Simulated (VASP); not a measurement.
These are PBEsol GGA, VASP's PBE PAW potentials (set 64) (plane waves; VASP 6.6.1) values and carry that method's errors.

A VASP calculation is set up with these files.

KPOINTS:
```
K-points
0
Gamma
  8 8 4
```

### POSCAR
```
ZnS
3.7833460
  1.0000000908   0.0000000000   0.0000000000
 -0.5000000454   0.8660253574   0.0000000000
  0.0000000000   0.0000000000   1.6384885386
Zn S
2 2
direct
  0.3333330000   0.6666670000  -0.0091780797
  0.6666670000   0.3333330000   0.4908219203
  0.3333330000   0.6666670000   0.3841780797
  0.6666670000   0.3333330000   0.8841780797
```

INCAR:
```
SYSTEM = ZnS
PREC = Accurate
ENCUT = 400
EDIFF = 1E-7
NELM = 100
ALGO = Normal
LREAL = .FALSE.
LASPH = .TRUE.
ISMEAR = 0
SIGMA = 0.01
GGA = PS
LMAXMIX = 4
LWAVE = .FALSE.
LCHARG = .FALSE.
LCALCPOL = .TRUE.
DIPOL = 0.123 0.137 0.151
ISIF = 2
```

POTCAR, in this order: Zn S (PBE.64 set). Program: vasp_std.

Output of the run:

**OSZICAR**
```
       N       E                     dE             d eps       ncg     rms          rms(c)
DAV:   1     0.211629569601E+03    0.21163E+03   -0.15165E+04  1320   0.166E+03
DAV:   2     0.291302216740E+01   -0.20872E+03   -0.20412E+03  1422   0.340E+02
DAV:   3    -0.155309956690E+02   -0.18444E+02   -0.18377E+02  1578   0.109E+02
DAV:   4    -0.159156085588E+02   -0.38461E+00   -0.38429E+00  1554   0.163E+01
DAV:   5    -0.159232129483E+02   -0.76044E-02   -0.76036E-02  1602   0.223E+00    0.104E+01
DAV:   6    -0.150807776990E+02    0.84244E+00   -0.22559E+00  1862   0.481E+01    0.793E+00
DAV:   7    -0.151159419448E+02   -0.35164E-01   -0.19957E+00  1398   0.844E+00    0.331E+00
DAV:   8    -0.150942185600E+02    0.21723E-01   -0.95656E-02  1824   0.442E+00    0.106E+00
DAV:   9    -0.150935577170E+02    0.66084E-03   -0.24802E-02  1848   0.266E+00    0.259E-01
DAV:  10    -0.150936724873E+02   -0.11477E-03   -0.12222E-03  1510   0.431E-01    0.187E-01
DAV:  11    -0.150938016500E+02   -0.12916E-03   -0.24734E-04  1552   0.222E-01    0.856E-02
DAV:  12    -0.150938028498E+02   -0.11998E-05   -0.64463E-05  1578   0.124E-01    0.200E-02
DAV:  13    -0.150938040474E+02   -0.11976E-05   -0.41836E-06  1554   0.176E-02    0.106E-02
DAV:  14    -0.150938050957E+02   -0.10483E-05   -0.15358E-06  1482   0.132E-02    0.468E-03
DAV:  15    -0.150938049359E+02    0.15975E-06   -0.28280E-07  1328   0.904E-03    0.199E-03
DAV:  16    -0.150938049144E+02    0.21484E-07   -0.69260E-08   902   0.173E-03
   1 F= -.15093805E+02 E0= -.15093805E+02  d E =-.152355E-33
```

OUTCAR:
```
------------------------ aborting loop because EDIFF is reached ----------------------------------------
  FORCE on cell =-STRESS in cart. coord.  units (eV):
  Direction    XX          YY          ZZ          XY          YZ          ZX
  --------------------------------------------------------------------------------------
  Total        0.8861263      0.8861260     -1.0166838     -0.0000000      0.0000000      0.0000000
  in kB       18.4758305     18.4758252    -21.1979679     -0.0000000      0.0000000      0.0000000
  external PRESSURE =       5.2512293 kB  Pullay stress =       0.0000000 kB
  volume of cell :       76.84
      direct lattice vectors                 reciprocal lattice vectors
     3.783346344  0.000000000  0.000000000     0.264316272  0.152603093  0.000000000
    -1.891673172  3.276473572  0.000000000     0.000000000  0.305206185  0.000000000
     0.000000000  0.000000000  6.198969058     0.000000000  0.000000000  0.161317147
 POSITION                                       TOTAL-FORCE (eV/Angst)
 -----------------------------------------------------------------------------------
     -0.00000      2.18432      6.14207        -0.000000      0.000000      0.539494
      1.89168      1.09216      3.04259         0.000000     -0.000000      0.539494
     -0.00000      2.18432      2.38151        -0.000000      0.000000     -0.539494
      1.89168      1.09216      5.48099         0.000000     -0.000000     -0.539494
 -----------------------------------------------------------------------------------
    total drift:                               -0.000961      0.000557     -0.004718
  FREE ENERGIE OF THE ION-ELECTRON SYSTEM (eV)
  ---------------------------------------------------
  free  energy   TOTEN  =       -15.0938049144 eV

  energy  without entropy=      -15.0938049144  energy(sigma->0) =      -15.09380491

            Ionic dipole moment: p[ion]=(    -7.42293   -16.15957    12.11194 ) |e| Angst

 Total electronic dipole moment: p[elc]=(    -0.00001    -0.00000    -6.00244 ) |e| Angst
```
(Selected blocks of OUTCAR.)

OUTCAR:
```
 val. band max:        2.2789701996   @ k =   0.0000   0.0000   0.0000

 cond. band min:       4.4854612200   @ k =   0.0000   0.0000   0.0000


 Fermi energy:         2.3609117277

 k-point     1 :       0.0000    0.0000    0.0000
  band No.  band energies     occupation
      1     -11.1030      2.00000
      2     -10.1490      2.00000
      3      -4.2645      2.00000
      4      -4.2645      2.00000
      5      -4.2135      2.00000
      6      -4.2135      2.00000
      7      -4.1123      2.00000
      8      -3.7316      2.00000
      9      -3.7316      2.00000
     10      -3.6459      2.00000
     11      -3.6459      2.00000
     12      -3.4928      2.00000
     13      -2.9674      2.00000
     14       1.3933      2.00000
     15       1.3933      2.00000
     16       2.2315      2.00000
     17       2.2315      2.00000
     18       2.2790      2.00000
     19       4.4855      0.00000
     20       5.1119      0.00000
     21       8.4440      0.00000
     22       8.4441      0.00000

 k-point     2 :       0.1250    0.0000    0.0000
  band No.  band energies     occupation
      1     -10.9903      2.00000
      2     -10.0815      2.00000
      3      -4.2758      2.00000
      4      -4.2344      2.00000
      5      -4.2055      2.00000
      6      -4.1774      2.00000
      7      -4.0890      2.00000
      8      -3.7496      2.00000
      9      -3.7347      2.00000
     10      -3.7230      2.00000
     11      -3.6418      2.00000
     12      -3.4194      2.00000
     13      -2.8159      2.00000
     14       0.5298      2.00000
     15       1.1243      2.00000
     16       1.3182      2.00000
     17       2.0635      2.00000
     18       2.1538      2.00000
     19       5.2839      0.00000
     20       5.8577      0.00000
     21       8.0352      0.00000
     22       8.8306      0.00000

 k-point     3 :       0.2500    0.0000    0.0000
  band No.  band energies     occupation
      1     -10.6870      2.00000
...
```

The structure comes from a computed database's ZnS entry (P6_3mc); how it stands against other phases isn't given here. It was relaxed first.
